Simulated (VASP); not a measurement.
A VASP calculation is set up with these files.

File KPOINTS:
```
Automatic mesh
0
Gamma
7 7 7
0 0 0
```

File POSCAR:
```
Be2C
1
    0.0000000000     2.2134000000     2.2134000000
    2.2134000000     0.0000000000     2.2134000000
    2.2134000000     2.2134000000     0.0000000000
Be C
2 1
Direct
  0.2500000000   0.2500000000   0.2500000000
  0.7500000000   0.7500000000   0.7500000000
  0.0000000000   0.0000000000   0.0000000000
```

### INCAR
```
SYSTEM = Be2C
PREC = Accurate
ENCUT = 520
EDIFF = 1E-6
NELM = 100
ALGO = Normal
LREAL = .FALSE.
LASPH = .TRUE.
ISMEAR = 0
SIGMA = 0.05
GGA = PE
LWAVE = .FALSE.
LCHARG = .FALSE.
ISIF = 2
ICHARG = 11
```

POTCAR, in this order: Be C (PBE.64 set). Program: vasp_std.

The resulting files:

### standard output
```
 POSCAR found type information on POSCAR BeC
 POSCAR found :  2 types and       3 ions
 Reading from existing POTCAR
 Reading from existing POTCAR
 LDA part: xc-table for (Slater+PW92), standard interpolation
 WARNING: stress and forces are not correct
 POSCAR, INCAR and KPOINTS ok, starting setup
 WAVECAR not read
 WARNING: CHGCAR is incomplete

 -----------------------------------------------------------------------------
|                                                                             |
|     EEEEEEE  RRRRRR   RRRRRR   OOOOOOO  RRRRRR      ###     ###     ###     |
|     E        R     R  R     R  O     O  R     R     ###     ###     ###     |
|     E        R     R  R     R  O     O  R     R     ###     ###     ###     |
|     EEEEE    RRRRRR   RRRRRR   O     O  RRRRRR       #       #       #      |
|     E        R   R    R   R    O     O  R   R                               |
|     E        R    R   R    R   O     O  R    R      ###     ###     ###     |
|     EEEEEEE  R     R  R     R  OOOOOOO  R     R     ###     ###     ###     |
|                                                                             |
|     ICHARG>10                                                               |
|                                                                             |
|       ---->  I REFUSE TO CONTINUE WITH THIS SICK JOB ... BYE!!! <----       |
|                                                                             |
 -----------------------------------------------------------------------------
```

Task: Read input and log: which fault does this run have?
A. ISPIN is misspelt, so the run is not spin-polarised
B. LDAUL, LDAUU and LDAUJ hold more entries than there are species
C. ICHARG = 11 asks for a fixed density, but there is no CHGCAR
D. Methfessel-Paxton smearing was used on a material with a gap

Result: C, ICHARG = 11 asks for a fixed density, but there is no CHGCAR. VASP stops with an error: ERROR: charge density could not be read from file CHGCAR for ICHARG>10 ----> I REFUSE TO CONTINUE WITH THIS SICK JOB ... BYE!!! <----

To mend it, run self-consistently first and keep its CHGCAR, or remove ICHARG. The plain static run on this cell (PBE GGA, plane waves, VASP's PBE PAW potentials (set 64)) converges, and its OSZICAR ends with
```
   1 F= -.17401342E+02 E0= -.17401342E+02  d E =-.840121E-15
```

The compound is Be2C in the antifluorite structure. The cell was not relaxed at this level.
